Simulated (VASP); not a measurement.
# A slab model of Pb(110)-(1x2) missing row

Wanted: how Pb(110)-(1x2) missing row relaxes, and what it costs to take an electron out.

Main program and level: VASP 6.6.1; r2SCAN; plane waves and PAW (Pb).

**1. The starting structure**

The cell holds 9 atoms: 9 Pb. Its edges and angles: a = 9.900 Å, b = 3.500 Å, c = 24.000 Å, α = 90.0°, β = 90.0°, γ = 90.0°. Vacuum lies along c.

**2. Relaxing the slab**

All atoms relax at the fixed cell.

INCAR reads:

```
SYSTEM = Pb
PREC = Normal
ENCUT = 300
EDIFF = 1E-05
NELM = 120
ISMEAR = -1
SIGMA = 0.1
LREAL = .FALSE.
ALGO = Normal
METAGGA = R2SCAN
LASPH = .TRUE.
NBANDS = 27
LORBIT = 11
LWAVE = .FALSE.
LCHARG = .FALSE.
KPAR = 2
NCORE = 2
IBRION = 2
NSW = 40
ISIF = 2
EDIFFG = -0.03
POTIM = 0.4
MAXMIX = 40
IDIPOL = 3
LDIPOL = .TRUE.
DIPOL = 0.5 0.5 0.484
```

POSCAR reads:

```
Pb
1.0
    9.9000000000      0.0000000000      0.0000000000
    0.0000000000      3.5001785669      0.0000000000
    0.0000000000      0.0000000000     24.0003571337
Pb
9
Direct
    0.0000000000      0.0000000000      0.3541613965
    0.5000000000      0.0000000000      0.3541613965
    0.2500000000      0.5000000000      0.4270806983
    0.7500000000      0.5000000000      0.4270806983
    0.0000000000      0.0000000000      0.5000000000
    0.5000000000      0.0000000000      0.5000000000
    0.2500000000      0.5000000000      0.5729193017
    0.7500000000      0.5000000000      0.5729193017
    0.0000000000      0.0000000000      0.6458386035
```

KPOINTS reads:

```
Automatic mesh
0
Gamma
3 8 1
0 0 0
```

The projector-augmented-wave data sets are Pb (PBE family, release 64).

The run is started by

```bash
mpirun -np 4 vasp_std
```

The program printed:

```text
[banner, memory and clock lines left out]
running    4 mpi-ranks, on    1 nodes
 distrk:  each k-point on    2 cores,    2 groups
 distr:  one band on    2 cores,    1 groups

 POSCAR found type information on POSCAR Pb
 POSCAR found :  1 types and       9 ions
|                                                                             |
|               ----> ADVICE to this user running VASP <----                  |
|                                                                             |
|     You enforced a specific xc type in the INCAR file but a different       |
|     [... a line on the potential file left out ...]
|     I HOPE YOU KNOW WHAT YOU ARE DOING!                                     |
|                                                                             |

 LDA part: xc-table for (None), standard interpolation
 POSCAR, INCAR and KPOINTS ok, starting setup
 FFT: planning ... GRIDC
 FFT: planning ... GRID_SOFT
 FFT: planning ... GRID
 WAVECAR not read
 entering main loop
       N       E                     dE             d eps       ncg     rms          rms(c)
DAV:   1    -0.295030530598E+03   -0.29503E+03   -0.74195E+03   540   0.590E+02
DAV:   2    -0.481441572261E+03   -0.18641E+03   -0.17710E+03   805   0.122E+02
DAV:   3    -0.505546125424E+03   -0.24105E+02   -0.23867E+02   633   0.517E+01
DAV:   4    -0.506733279273E+03   -0.11872E+01   -0.11813E+01   808   0.124E+01
DAV:   5    -0.506763480369E+03   -0.30201E-01   -0.30178E-01   794   0.212E+00    0.127E+01
DAV:   6    -0.505136640753E+03    0.16268E+01   -0.52373E-01   693   0.379E+00    0.841E+00
DAV:   7    -0.505291960447E+03   -0.15532E+00   -0.98895E-01   714   0.392E+00    0.147E+00
DAV:   8    -0.505191072190E+03    0.10089E+00   -0.12991E+00   797   0.457E+00    0.958E-01
DAV:   9    -0.505150700050E+03    0.40372E-01   -0.24540E-01   767   0.209E+00    0.698E-01
DAV:  10    -0.505158145880E+03   -0.74458E-02   -0.33231E-02   596   0.749E-01    0.427E-01
DAV:  11    -0.505159574019E+03   -0.14281E-02   -0.49366E-03   719   0.280E-01    0.194E-01
DAV:  12    -0.505161670616E+03   -0.20966E-02   -0.18895E-03   652   0.208E-01    0.864E-02
DAV:  13    -0.505163207871E+03   -0.15373E-02   -0.15047E-03   616   0.171E-01    0.124E-01
DAV:  14    -0.505165546749E+03   -0.23389E-02   -0.99235E-04   583   0.129E-01    0.602E-02
DAV:  15    -0.505167042796E+03   -0.14960E-02   -0.11017E-03   638   0.119E-01    0.354E-02
DAV:  16    -0.505167295401E+03   -0.25261E-03   -0.81561E-05   709   0.331E-02    0.264E-02
DAV:  17    -0.505167936055E+03   -0.64065E-03   -0.83368E-05   599   0.298E-02    0.205E-02
DAV:  18    -0.505168369507E+03   -0.43345E-03   -0.57373E-05   550   0.241E-02    0.141E-02
DAV:  19    -0.505168609373E+03   -0.23987E-03   -0.26140E-05   522   0.159E-02    0.551E-03
DAV:  20    -0.505168736723E+03   -0.12735E-03   -0.24808E-05   517   0.150E-02    0.377E-03
DAV:  21    -0.505168771630E+03   -0.34907E-04   -0.29985E-06   418   0.824E-03    0.302E-03
DAV:  22    -0.505168808616E+03   -0.36986E-04   -0.54527E-06   460   0.805E-03    0.239E-03
DAV:  23    -0.505168824355E+03   -0.15739E-04   -0.16191E-06   410   0.588E-03    0.312E-03
DAV:  24    -0.505168838432E+03   -0.14077E-04   -0.12046E-06   382   0.591E-03    0.110E-03
DAV:  25    -0.505168839037E+03   -0.60541E-06   -0.32519E-07   366   0.292E-03
   1 F= -.50516884E+03 E0= -.50509879E+03  d E =-.505169E+03
 curvature:   0.00 expect dE= 0.000E+00 dE for cont linesearch  0.000E+00
 trial: gam= 0.00000 g(F)=  0.496E-01 g(S)=  0.000E+00 ort = 0.000E+00 (trialstep = 0.100E+01)
 search vector abs. value=  0.496E-01
 bond charge predicted
       N       E                     dE             d eps       ncg     rms          rms(c)
DAV:   1    -0.505208565514E+03   -0.39727E-01   -0.39426E-01   540   0.239E+00    0.389E-01
DAV:   2    -0.505214829197E+03   -0.62637E-02   -0.37349E-02   676   0.715E-01    0.320E-01
DAV:   3    -0.505214733230E+03    0.95968E-04   -0.54153E-03   658   0.314E-01    0.265E-01
DAV:   4    -0.505215385135E+03   -0.65191E-03   -0.67586E-04   583   0.977E-02    0.195E-01
DAV:   5    -0.505215206198E+03    0.17894E-03   -0.11737E-04   731   0.392E-02    0.167E-01
DAV:   6    -0.505215223162E+03   -0.16964E-04   -0.97464E-05   638   0.388E-02    0.891E-02
DAV:   7    -0.505215435774E+03   -0.21261E-03   -0.44580E-05   565   0.272E-02    0.480E-02
DAV:   8    -0.505215503207E+03   -0.67433E-04   -0.96288E-06   473   0.155E-02    0.340E-02
DAV:   9    -0.505215552293E+03   -0.49087E-04   -0.81986E-06   393   0.128E-02    0.139E-02
DAV:  10    -0.505215572609E+03   -0.20315E-04   -0.41809E-06   418   0.936E-03    0.655E-03
DAV:  11    -0.505215577862E+03   -0.52529E-05   -0.12600E-06   354   0.629E-03
   2 F= -.50521558E+03 E0= -.50514682E+03  d E =-.467388E-01
[... from here on, the cycles between the ionic steps are left out ...]
   3 F= -.50531828E+03 E0= -.50525213E+03  d E =-.149442E+00
   4 F= -.50531553E+03 E0= -.50524904E+03  d E =-.146687E+00
   5 F= -.50535523E+03 E0= -.50528978E+03  d E =-.186391E+00
   6 F= -.50535545E+03 E0= -.50528998E+03  d E =-.186613E+00
   7 F= -.50536699E+03 E0= -.50530194E+03  d E =-.115420E-01
   8 F= -.50538162E+03 E0= -.50531745E+03  d E =-.261626E-01
   9 F= -.50538967E+03 E0= -.50532567E+03  d E =-.805856E-02
  10 F= -.50539392E+03 E0= -.50532990E+03  d E =-.123064E-01
  11 F= -.50539404E+03 E0= -.50532998E+03  d E =-.124221E-01
 curvature:  -7.04 expect dE=-0.300E-02 dE for cont linesearch -0.233E-06
 trial: gam=-0.06892 g(F)=  0.426E-03 g(S)=  0.000E+00 ort =-0.126E-04 (trialstep = 0.453E+01)
 search vector abs. value=  0.451E-03
 bond charge predicted
       N       E                     dE             d eps       ncg     rms          rms(c)
DAV:   1    -0.505393850920E+03    0.17883E-03   -0.71633E-02   543   0.105E+00    0.200E-01
DAV:   2    -0.505394872566E+03   -0.10216E-02   -0.74557E-03   678   0.313E-01    0.119E-01
DAV:   3    -0.505395091561E+03   -0.21899E-03   -0.31651E-04   632   0.691E-02    0.570E-02
DAV:   4    -0.505395105666E+03   -0.14105E-04   -0.26783E-05   560   0.211E-02    0.332E-02
DAV:   5    -0.505395155093E+03   -0.49427E-04   -0.21192E-05   511   0.175E-02    0.157E-02
DAV:   6    -0.505395146749E+03    0.83433E-05   -0.53442E-06   429   0.116E-02
  12 F= -.50539515E+03 E0= -.50533127E+03  d E =-.110957E-02
 trial-energy change:   -0.001110  1 .order   -0.001142   -0.001934   -0.000350
 step:   5.5307(harm=  5.5307)  dis= 0.00883  next Energy=  -505.395218 (dE=-0.118E-02)
 reached required accuracy - stopping structural energy minimisation
```

Elapsed: 3.9 min, on 4 MPI ranks of Intel Xeon 6975P-C (Granite Rapids), shared host; peak memory 0.89 GiB; 16 min of CPU time.

Lines that name or quote the potential files are left out of all logs, and their timing lines are given in words.

From OUTCAR (step 2):

```text
ion  position               nearest neighbor table
   1  0.000  0.000  0.354-   3 3.50   4 3.50   3 3.50   4 3.50   5 3.50
   2  0.500  0.000  0.354-   3 3.50   4 3.50   3 3.50   4 3.50   6 3.50
   3  0.250  0.500  0.427-   7 3.50   6 3.50   5 3.50   5 3.50   6 3.50   1 3.50   2 3.50   2 3.50
                             1 3.50
   4  0.750  0.500  0.427-   8 3.50   6 3.50   5 3.50   5 3.50   6 3.50   1 3.50   2 3.50   2 3.50
                             1 3.50
   5  0.000  0.000  0.500-   3 3.50   4 3.50   7 3.50   8 3.50   3 3.50   4 3.50   7 3.50   8 3.50
                             1 3.50   9 3.50
   6  0.500  0.000  0.500-   3 3.50   4 3.50   7 3.50   8 3.50   3 3.50   4 3.50   7 3.50   8 3.50
                             2 3.50
   7  0.250  0.500  0.573-   3 3.50   5 3.50   6 3.50   5 3.50   6 3.50   9 3.50   9 3.50
   8  0.750  0.500  0.573-   4 3.50   5 3.50   6 3.50   5 3.50   6 3.50   9 3.50   9 3.50
   9  0.000  0.000  0.646-   7 3.50   8 3.50   7 3.50   8 3.50   5 3.50

  LATTYP: Found a simple orthorhombic cell.
 ALAT       =     3.5001785669
 B/A-ratio  =     2.8284271247
 C/A-ratio  =     6.8568950626

 Subroutine GETGRP returns: Found  4 space group operations
 (whereof  4 operations were pure point group operations)

The static configuration has the point symmetry C_2v.

 Found     10 irreducible k-points:

   k-points           NKPTS =     10   k-points in BZ     NKDIM =     10   number of bands    NBANDS=     27

   dimension x,y,z NGX =    42 NGY =   16 NGZ =  108
   dimension x,y,z NGXF=    84 NGYF=   32 NGZF=  216

   ENCUT  =  300.0 eV  22.05 Ry    4.70 a.u.  13.98  4.94 33.89*2*pi/ulx,y,z

   NELECT =      36.0000    total number of electrons

 k-points in reciprocal lattice and weights: Automatic mesh
   0.00000000  0.00000000  0.00000000       0.042
   0.33333333  0.00000000  0.00000000       0.083
   0.00000000  0.12500000  0.00000000       0.083
   0.33333333  0.12500000  0.00000000       0.167
   0.00000000  0.25000000  0.00000000       0.083
   0.33333333  0.25000000  0.00000000       0.167
   0.00000000  0.37500000  0.00000000       0.083
   0.33333333  0.37500000  0.00000000       0.167
   0.00000000  0.50000000  0.00000000       0.042
   0.33333333  0.50000000  0.00000000       0.083

 dipolmoment           0.000000      0.000000     -0.001811 electrons x Angstroem

 average (electrostatic) potential at core
       1 -52.9211       2 -52.7039       3 -52.6925       4 -52.6925       5 -52.6568
       6 -52.8258       7 -52.7970       8 -52.7970       9 -52.8020

 E-fermi :  -0.9291

 k-point     1 :       0.0000    0.0000    0.0000
  band No.  band energies     occupation
    ...
     13      -2.3841      2.00000
     14      -2.2839      2.00000
     15      -1.7838      1.99961
     16      -1.5061      1.99378
     17      -1.2613      1.93033
     18       0.1949      0.00003
     19       0.4109      0.00000
     20       0.7713      0.00000
     21       1.6153      0.00000
     22       1.7819      0.00000
    ...

 k-point     2 :       0.3333    0.0000    0.0000
  band No.  band energies     occupation
    ...
     12      -3.5589      2.00000
     13      -3.2691      2.00000
     14      -2.2737      2.00000
     15      -1.8225      1.99974
     16      -1.1556      1.81178
     17      -0.3647      0.00705
     18       0.0652      0.00010
     19       0.3319      0.00001
     20       0.7749      0.00000
     21       1.5655      0.00000
    ...

 k-point     3 :       0.0000    0.1250    0.0000
  band No.  band energies     occupation
    ...
     13      -2.2128      1.99999
     14      -2.1699      1.99999
     15      -1.7012      1.99911
     16      -1.3272      1.96334
     17      -1.1681      1.83205
     18       0.0162      0.00016
     19       0.0961      0.00007
     20       0.3535      0.00001
     21       0.6298      0.00000
     22       1.2446      0.00000
    ...

  Total       -0.1540958     -1.5341389      0.0599817      0.0000000      0.0000000      0.0000000
  in kB       -0.2968644     -2.9555081      0.1155543      0.0000000      0.0000000      0.0000000
  external PRESSURE =      -1.0456061 kB  Pullay stress =       0.0000000 kB

  energy-cutoff  :      300.00
  volume of cell :      831.65
      direct lattice vectors                 reciprocal lattice vectors
     9.900000000  0.000000000  0.000000000     0.101010101  0.000000000  0.000000000
     0.000000000  3.500178567  0.000000000     0.000000000  0.285699710  0.000000000
     0.000000000  0.000000000 24.000357134     0.000000000  0.000000000  0.041666047

 POSITION                                       TOTAL-FORCE (eV/Angst)
 -----------------------------------------------------------------------------------
      0.00000      0.00000      8.79833         0.000000     -0.000000     -0.003000
      4.95000      0.00000      8.63815         0.000000     -0.000000     -0.020109
      2.54645      1.75009     10.18524         0.005770      0.000000      0.004830
      7.35355      1.75009     10.18524        -0.005770     -0.000000      0.004830
      0.00000      0.00000     12.04960         0.000000     -0.000000     -0.017518
      4.95000      0.00000     12.01075         0.000000     -0.000000      0.011712
      2.42644      1.75009     13.66408         0.014880     -0.000000      0.013361
      7.47356      1.75009     13.66408        -0.014880     -0.000000      0.013361
      0.00000      0.00000     15.30593         0.000000     -0.000000     -0.007466
 -----------------------------------------------------------------------------------
    total drift:                                0.000000     -0.000000      0.001768

  FREE ENERGIE OF THE ION-ELECTRON SYSTEM (eV)
  ---------------------------------------------------
  free  energy   TOTEN  =      -505.3951467493 eV

  energy  without entropy=     -505.2673995587  energy(sigma->0) =     -505.33127315

 reached required accuracy - stopping structural energy minimisation

 vacuum level on the upper side and lower side of the slab         2.828         2.836

 total charge
# of ion       s       p       d       tot
------------------------------------------
    1        1.691   1.281   0.054   3.025
    2        1.684   1.311   0.053   3.049
    3        1.696   1.359   0.074   3.129
    4        1.696   1.359   0.074   3.129
    5        1.692   1.432   0.079   3.204
    6        1.701   1.311   0.069   3.082
    7        1.697   1.297   0.061   3.055
    8        1.697   1.297   0.061   3.055
    9        1.686   1.286   0.052   3.024
--------------------------------------------------
tot         15.238  11.933   0.579  27.750

[... 3 further parts left out ...]
```

CONTCAR:

```
Pb
   1.00000000000000
     9.9000000000000004    0.0000000000000000    0.0000000000000000
     0.0000000000000000    3.5001785668999998    0.0000000000000000
     0.0000000000000000    0.0000000000000000   24.0003571336999997
  Pb
     9
Direct
     0.0000000000000000    0.0000000000000000    0.3665917024280249
     0.5000000000000000    0.0000000000000000    0.3599176616147304
     0.2572176757568060    0.5000000000000000    0.4243788698426724
     0.7427823242431939    0.5000000000000000    0.4243788698426724
     0.0000000000000000    0.0000000000000000    0.5020592601271177
     0.5000000000000000    0.0000000000000000    0.5004405559205339
     0.2450953064900851    0.5000000000000000    0.5693284012099681
     0.7549046935099148    0.5000000000000000    0.5693284012099681
     0.0000000000000000    0.0000000000000000    0.6377376743043095
```

The PAW data sets were made with PBE, which is usual practice but a small mismatch for other functionals. The data set Pb keeps the semicore shell frozen, which is cheaper and a little less accurate. The run keeps the 4 symmetry operations of its start, so it cannot find a distortion of lower symmetry.

The steps of the relaxation:

| step | energy less that of the first step (eV) | largest force (eV/Å) |
| --- | --- | --- |
| 1 | 0.0000 | 0.5599 |
| 2 | -0.0467 | 0.5184 |
| 3 | -0.1494 | 0.3850 |
| 4 | -0.1467 | 0.5276 |
| 5 | -0.1864 | 0.2549 |
| 6 | -0.1866 | 0.2427 |
| 7 | -0.1982 | 0.1878 |
| 8 | -0.2128 | 0.1457 |
| 9 | -0.2208 | 0.1051 |
| 10 | -0.2251 | 0.0551 |
| 11 | -0.2252 | 0.0489 |
| 12 | -0.2263 | 0.0201 |

The atoms that moved most (Å):

```csv
atom,dx,dy,dz,length
Pb1,0.000,0.000,0.298,0.298
Pb9,0.000,0.000,-0.194,0.194
Pb2,0.000,0.000,0.138,0.138
Pb8,0.049,0.000,-0.086,0.099
Pb7,-0.049,0.000,-0.086,0.099
Pb4,-0.071,0.000,-0.065,0.096
Pb3,0.071,0.000,-0.065,0.096
Pb5,0.000,0.000,0.049,0.049
```

The relaxed structure:

```cif
data_structure
_symmetry_space_group_name_H-M 'P 1'
_symmetry_Int_Tables_number 1
_cell_length_a 9.9000
_cell_length_b 3.5002
_cell_length_c 24.0004
_cell_angle_alpha 90.000
_cell_angle_beta 90.000
_cell_angle_gamma 90.000
_cell_volume 831.65
loop_
_atom_site_label
_atom_site_type_symbol
_atom_site_fract_x
_atom_site_fract_y
_atom_site_fract_z
_atom_site_occupancy
Pb1 Pb 0.00000 0.00000 0.36659 1
Pb2 Pb 0.50000 0.00000 0.35992 1
Pb3 Pb 0.25722 0.50000 0.42438 1
Pb4 Pb 0.74278 0.50000 0.42438 1
Pb5 Pb 0.00000 0.00000 0.50206 1
Pb6 Pb 0.50000 0.00000 0.50044 1
Pb7 Pb 0.24510 0.50000 0.56933 1
Pb8 Pb 0.75490 0.50000 0.56933 1
Pb9 Pb 0.00000 0.00000 0.63774 1
```

Numbers from this step:

```yaml
electronic_cycles: 103
electrons: 36
free_energy_toten: -505.3951 eV
energy_at_zero_smearing: -505.3313 eV
fermi_energy: -0.9291 eV
metallic: yes
dipole_moment: 0, 0, -0.001811 e·Å
```

The run ended after 12 ionic steps, 0.226 eV below its first step, once the forces on the free atoms met EDIFFG = -0.03.

(Part 1 of 3 ends here.)

[Lines on the potential files, build, host, timing and source positions are cut from VASP's logs without a mark.]

[Logs are printed without paths, hosts, clocks, repeated set-up lines and the standing remarks that a program may print on its own settings, such as how far it seeks lower states.]

[Hosts, paths, dates, database ids (printed as entryN), source tags and the programs' standing remarks are cut or masked in the printed files.]

[Runs that stopped without an error message from VASP are left out.]

[In band tables of VASP the shares of atoms and orbitals are scaled to a sum of 1 inside the atoms' spheres.]
